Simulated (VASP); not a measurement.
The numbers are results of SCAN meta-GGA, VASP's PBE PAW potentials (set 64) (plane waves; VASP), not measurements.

VASP input:

### KPOINTS
```
Automatic mesh
0
G
7 7 2
```

INCAR:
```
SYSTEM=WSe2
PREC=Accurate; ENCUT=520; LREAL=.FALSE.
LASPH=.TRUE.
EDIFF=1E-6; NELM=100; ALGO=Normal
LMAXMIX=6; LMIXTAU=.TRUE.
ISMEAR=0; SIGMA=0.05
METAGGA=SCAN
IBRION=2; NSW=60; ISIF=3
EDIFFG=-0.02
LWAVE=.FALSE.; LCHARG=.FALSE.
```

POSCAR:
```
WSe2
1.0
  1.6468059126  -2.8523511826   0.0000000000
  1.6468059126   2.8523511826   0.0000000000
  0.0000000000   0.0000000000  13.5733334993
W Se
2 4
Cartesian
  1.6468059126   0.9507856291   3.3933333748
  1.6468059126  -0.9507856291  10.1800001245
  1.6468059126   0.9507856291  11.8408580859
  1.6468059126  -0.9507856291   5.0541913363
  1.6468059126  -0.9507856291   1.7324754134
  1.6468059126   0.9507856291   8.5191421630
```

POTCAR, in this order: W_sv Se (PBE.64 set). Program: vasp_std.

The resulting files:

**OSZICAR**
```
       N       E                     dE             d eps       ncg     rms          rms(c)
DAV:   1     0.325045275914E+03    0.32505E+03   -0.29020E+04  1112   0.166E+03
DAV:   2    -0.201010011828E+03   -0.52606E+03   -0.51605E+03  1170   0.428E+02
DAV:   3    -0.235411109478E+03   -0.34401E+02   -0.34170E+02  1254   0.976E+01
DAV:   4    -0.236227554840E+03   -0.81645E+00   -0.81287E+00  1218   0.152E+01
DAV:   5    -0.236249029068E+03   -0.21474E-01   -0.21468E-01  1268   0.227E+00    0.340E+01
DAV:   6    -0.230556460284E+03    0.56926E+01   -0.99593E+00  1243   0.239E+01    0.103E+01
DAV:   7    -0.225443319599E+03    0.51131E+01   -0.28008E+00  1262   0.868E+00    0.415E+00
DAV:   8    -0.225545006038E+03   -0.10169E+00   -0.79943E-01  1267   0.778E+00    0.157E+00
DAV:   9    -0.223099027394E+03    0.24460E+01   -0.65829E-01  1098   0.710E+00    0.681E-01
DAV:  10    -0.223215493355E+03   -0.11647E+00   -0.36400E-01  1090   0.615E+00    0.360E-01
DAV:  11    -0.222721323013E+03    0.49417E+00   -0.51849E-01  1013   0.764E+00    0.327E-01
DAV:  12    -0.222609810489E+03    0.11151E+00   -0.64138E-02  1195   0.259E+00    0.296E-01
DAV:  13    -0.222594777264E+03    0.15033E-01   -0.24408E-03  1194   0.447E-01    0.294E-01
DAV:  14    -0.222566056800E+03    0.28720E-01   -0.76830E-03  1111   0.917E-01    0.288E-01
DAV:  15    -0.222580149196E+03   -0.14092E-01   -0.45792E-02  1027   0.208E+00    0.310E-01
DAV:  16    -0.222564658611E+03    0.15491E-01   -0.25825E-02  1062   0.147E+00    0.452E-01
DAV:  17    -0.222860182882E+03   -0.29552E+00   -0.41301E-01  1069   0.443E+00    0.173E+00
DAV:  18    -0.222852583703E+03    0.75992E-02   -0.55216E-02  1090   0.202E+00    0.105E+00
DAV:  19    -0.222850147585E+03    0.24361E-02   -0.32440E-02  1083   0.128E+00    0.592E-01
DAV:  20    -0.222847728894E+03    0.24187E-02   -0.10973E-02  1048   0.920E-01    0.361E-01
DAV:  21    -0.222846933652E+03    0.79524E-03   -0.71485E-03  1055   0.751E-01    0.180E-01
DAV:  22    -0.222850160527E+03   -0.32269E-02   -0.10020E-02  1027   0.105E+00    0.804E-02
DAV:  23    -0.222850024351E+03    0.13618E-03   -0.57540E-04  1188   0.213E-01    0.604E-02
DAV:  24    -0.222850201358E+03   -0.17701E-03   -0.18370E-04  1132   0.129E-01    0.531E-02
DAV:  25    -0.222850153871E+03    0.47487E-04   -0.20811E-03  1034   0.364E-01    0.320E-02
DAV:  26    -0.222850033404E+03    0.12047E-03   -0.29055E-04  1069   0.137E-01    0.200E-02
DAV:  27    -0.222850027629E+03    0.57755E-05   -0.39843E-05  1196   0.492E-02    0.213E-02
DAV:  28    -0.222850056677E+03   -0.29048E-04   -0.27938E-05  1044   0.459E-02    0.146E-02
DAV:  29    -0.222850041962E+03    0.14715E-04   -0.94467E-05  1055   0.997E-02    0.955E-03
DAV:  30    -0.222850056692E+03   -0.14730E-04   -0.54542E-05  1069   0.664E-02    0.692E-03
DAV:  31    -0.222850057617E+03   -0.92575E-06   -0.12309E-05   955   0.336E-02    0.114E-02
DAV:  32    -0.222850063959E+03   -0.63419E-05   -0.25317E-05   927   0.440E-02    0.847E-03
DAV:  33    -0.222850058521E+03    0.54382E-05   -0.28657E-05  1062   0.525E-02    0.185E-03
DAV:  34    -0.222850058774E+03   -0.25340E-06   -0.26653E-06   869   0.146E-02
   1 F= -.22285006E+03 E0= -.22285006E+03  d E =-.222850E+03
```

### OUTCAR
```
------------------------ aborting loop because EDIFF is reached ----------------------------------------
  FORCE on cell =-STRESS in cart. coord.  units (eV):
  Direction    XX          YY          ZZ          XY          YZ          ZX
  --------------------------------------------------------------------------------------
  Total        0.0740653      0.0740653     -0.0881890      0.0000000      0.0000000      0.0000000
  in kB        0.9306014      0.9306012     -1.1080592      0.0000000      0.0000000      0.0000000
  external PRESSURE =       0.2510478 kB  Pullay stress =       0.0000000 kB
  volume of cell :      127.52
      direct lattice vectors                 reciprocal lattice vectors
     1.646805913 -2.852351183  0.000000000     0.303618050 -0.175293983  0.000000000
     1.646805913  2.852351183  0.000000000     0.303618050  0.175293983  0.000000000
     0.000000000  0.000000000 13.573333499     0.000000000  0.000000000  0.073673869
 POSITION                                       TOTAL-FORCE (eV/Angst)
 -----------------------------------------------------------------------------------
      1.64681      0.95079      3.39333        -0.000000      0.000000      0.000000
      1.64681     -0.95079     10.18000        -0.000000     -0.000000      0.000000
      1.64681      0.95079     11.84086        -0.000000     -0.000000     -0.006882
      1.64681     -0.95079      5.05419        -0.000000      0.000000     -0.006882
      1.64681     -0.95079      1.73248         0.000000      0.000000      0.006882
      1.64681      0.95079      8.51914         0.000000      0.000000      0.006882
 -----------------------------------------------------------------------------------
    total drift:                                0.000141      0.001075     -0.000034
  FREE ENERGIE OF THE ION-ELECTRON SYSTEM (eV)
  ---------------------------------------------------
  free  energy   TOTEN  =      -222.8500587744 eV

  energy  without entropy=     -222.8500587744  energy(sigma->0) =     -222.85005877

 reached required accuracy - stopping structural energy minimisation
```
(Selected blocks of OUTCAR.)

File OUTCAR:
```
 val. band max:        5.3433504923   @ k =   0.0000   0.0000   0.0000

 cond. band min:       6.8090105672   @ k =   0.1429   0.1429   0.0000


 Fermi energy:         5.6788616580

 k-point     1 :       0.0000    0.0000    0.0000
  band No.  band energies     occupation
      1     -69.9024      2.00000
      2     -69.9023      2.00000
      3     -33.6091      2.00000
      4     -33.6091      2.00000
      5     -33.5016      2.00000
      6     -33.5016      2.00000
      7     -33.5015      2.00000
      8     -33.5015      2.00000
      9     -10.3677      2.00000
     10     -10.2361      2.00000
     11      -9.0168      2.00000
     12      -8.7826      2.00000
     13      -1.7678      2.00000
     14      -1.0408      2.00000
     15       2.0821      2.00000
     16       2.6313      2.00000
     17       2.6315      2.00000
     18       2.6399      2.00000
     19       2.6400      2.00000
     20       3.8416      2.00000
     21       3.8417      2.00000
     22       3.8689      2.00000
     23       3.8689      2.00000
     24       3.9780      2.00000
     25       4.4316      2.00000
     26       5.3434      2.00000
     27       8.3467      0.00000
     28       8.3467      0.00000
     29       8.3734      0.00000
     30       8.3744      0.00000
     31       8.4448      0.00000

 k-point     2 :       0.1429   -0.0000    0.0000
  band No.  band energies     occupation
      1     -69.9001      2.00000
      2     -69.9001      2.00000
      3     -33.5992      2.00000
      4     -33.5992      2.00000
      5     -33.5522      2.00000
      6     -33.5521      2.00000
      7     -33.5133      2.00000
      8     -33.5133      2.00000
      9     -10.0485      2.00000
     10      -9.9181      2.00000
     11      -8.8556      2.00000
     12      -8.6395      2.00000
     13      -1.3647      2.00000
     14      -0.6424      2.00000
     15       1.7265      2.00000
     16       1.7684      2.00000
     17       1.7941      2.00000
...
```

Unless said otherwise, spin-orbit coupling is left out, though it shifts the bands of the heavy elements here. The band edges are the extremes on the 7×7×2 mesh, which misses K and samples the line from Γ to K coarsely, so the true conduction band minimum can lie elsewhere and lower.

The compound is WSe2 in the 2H layered structure. It was relaxed first, which changed the volume by +6 %. No long-range dispersion correction was added to SCAN, though dispersion helps bind the layers. The start is the result of an earlier pass.
